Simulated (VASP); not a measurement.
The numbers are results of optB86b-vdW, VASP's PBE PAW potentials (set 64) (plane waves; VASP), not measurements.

A VASP calculation is set up with these files.

**POSCAR**
```
MgSe
1.0
  0.0000000000   2.7300000000   2.7300000000
  2.7300000000   0.0000000000   2.7300000000
  2.7300000000   2.7300000000   0.0000000000
Mg Se
1 1
direct
  0.0000000000   0.0000000000   0.0000000000
  0.5000000000   0.5000000000   0.5000000000
```

KPOINTS:
```
Automatic mesh
0
G
8 8 8
```

### INCAR
```
LREAL=F
NSW=60   ! most ionic steps
ISIF=3   ! ions, shape and volume
PARAM1=0.1234
LASPH=T   ! aspherical one-centre terms
EDIFF=1E-6   ! SCF stop (eV)
LMAXMIX=4   ! l cut-off of mixed one-centre charges
SYSTEM=MgSe
IBRION=2
ALGO=Normal   ! blocked Davidson
GGA=MK
EDIFFG=-0.01   ! ionic stop
ISMEAR=0   ! Gaussian
ENCUT=520
SIGMA=0.05   ! width (eV)
PREC=Accurate
LWAVE=F
AGGAC=0.0
PARAM2=1.0
NELM=100
LCHARG=F
LUSE_VDW=T
```

POTCAR, in this order: Mg Se (PBE.64 set). Program: vasp_std.

Output

File OSZICAR:
```
       N       E                     dE             d eps       ncg     rms          rms(c)
DAV:   1     0.246625541691E+02    0.24663E+02   -0.34631E+03   480   0.786E+02
DAV:   2    -0.415832828957E+01   -0.28821E+02   -0.27049E+02   608   0.995E+01
DAV:   3    -0.497949148392E+01   -0.82116E+00   -0.82116E+00   560   0.232E+01
DAV:   4    -0.498232322808E+01   -0.28317E-02   -0.28317E-02   704   0.157E+00
DAV:   5    -0.498232689546E+01   -0.36674E-05   -0.36674E-05   600   0.420E-02    0.295E+00
DAV:   6    -0.471189433509E+01    0.27043E+00   -0.60528E-01   512   0.368E+00    0.185E+00
DAV:   7    -0.467456068627E+01    0.37334E-01   -0.23911E-01   592   0.249E+00    0.935E-01
DAV:   8    -0.467576442013E+01   -0.12037E-02   -0.10188E-02   520   0.836E-01    0.225E-01
DAV:   9    -0.467572951439E+01    0.34906E-04   -0.11689E-04   696   0.850E-02    0.142E-01
DAV:  10    -0.467575785484E+01   -0.28340E-04   -0.23903E-04   552   0.897E-02    0.328E-02
DAV:  11    -0.467574943249E+01    0.84224E-05   -0.34015E-05   528   0.298E-02    0.132E-02
DAV:  12    -0.467574956594E+01   -0.13346E-06   -0.38166E-06   504   0.115E-02
   1 F= -.46757496E+01 E0= -.46757496E+01  d E =-.467575E+01
       N       E                     dE             d eps       ncg     rms          rms(c)
DAV:   1    -0.467829806453E+01   -0.25486E-02   -0.43766E-02   520   0.126E+00    0.247E-01
DAV:   2    -0.467647230280E+01    0.18258E-02   -0.44098E-03   480   0.359E-01    0.837E-02
DAV:   3    -0.467619818875E+01    0.27411E-03   -0.14524E-03   504   0.198E-01    0.464E-02
DAV:   4    -0.467619302159E+01    0.51672E-05   -0.14635E-05   504   0.306E-02    0.270E-02
DAV:   5    -0.467619126221E+01    0.17594E-05   -0.42293E-06   520   0.166E-02    0.515E-03
DAV:   6    -0.467619133567E+01   -0.73468E-07   -0.35240E-08   232   0.179E-03
   2 F= -.46761913E+01 E0= -.46761913E+01  d E =-.441770E-03
       N       E                     dE             d eps       ncg     rms          rms(c)
DAV:   1    -0.467627550994E+01   -0.84248E-04   -0.13506E-03   528   0.223E-01    0.434E-02
DAV:   2    -0.467621944777E+01    0.56062E-04   -0.13569E-04   480   0.627E-02    0.145E-02
DAV:   3    -0.467621145045E+01    0.79973E-05   -0.44811E-05   520   0.348E-02    0.854E-03
DAV:   4    -0.467621138024E+01    0.70208E-07   -0.43743E-07   288   0.536E-03
   3 F= -.46762114E+01 E0= -.46762114E+01  d E =-.461814E-03
```

File OUTCAR:
```
------------------------ aborting loop because EDIFF is reached ----------------------------------------
  FORCE on cell =-STRESS in cart. coord.  units (eV):
  Direction    XX          YY          ZZ          XY          YZ          ZX
  --------------------------------------------------------------------------------------
  Total       -0.0000654     -0.0000654     -0.0000654      0.0000000     -0.0000000      0.0000000
  in kB       -0.0025557     -0.0025557     -0.0025557      0.0000000     -0.0000000      0.0000000
  external PRESSURE =      -0.0025557 kB  Pullay stress =       0.0000000 kB
  volume of cell :       41.00
      direct lattice vectors                 reciprocal lattice vectors
    -0.000000000  2.736783574  2.736783574    -0.182696215  0.182696215  0.182696215
     2.736783574 -0.000000000  2.736783574     0.182696215 -0.182696215  0.182696215
     2.736783574  2.736783574  0.000000000     0.182696215  0.182696215 -0.182696215
 POSITION                                       TOTAL-FORCE (eV/Angst)
 -----------------------------------------------------------------------------------
      0.00000      0.00000      0.00000        -0.000000      0.000000     -0.000000
      2.73678      2.73678      2.73678         0.000000     -0.000000      0.000000
 -----------------------------------------------------------------------------------
    total drift:                               -0.000000     -0.000000      0.000000
  FREE ENERGIE OF THE ION-ELECTRON SYSTEM (eV)
  ---------------------------------------------------
  free  energy   TOTEN  =        -4.6762113802 eV

  energy  without entropy=       -4.6762113802  energy(sigma->0) =       -4.67621138

 reached required accuracy - stopping structural energy minimisation
```
(Selected blocks of OUTCAR.)

### CONTCAR
```
MgSe
   1.00000000000000
    -0.0000000000000000    2.7367835737749604    2.7367835737749604
     2.7367835737749604   -0.0000000000000000    2.7367835737749604
     2.7367835737749604    2.7367835737749604    0.0000000000000000
  Mg              Se
     1     1
Direct
     0.0000000000000000    0.0000000000000000    0.0000000000000000
     0.5000000000000000    0.5000000000000000    0.5000000000000000
```

The compound is MgSe in the rock salt structure. This run relaxes it. Symmetry was kept, so distortions that lower it aren't found.
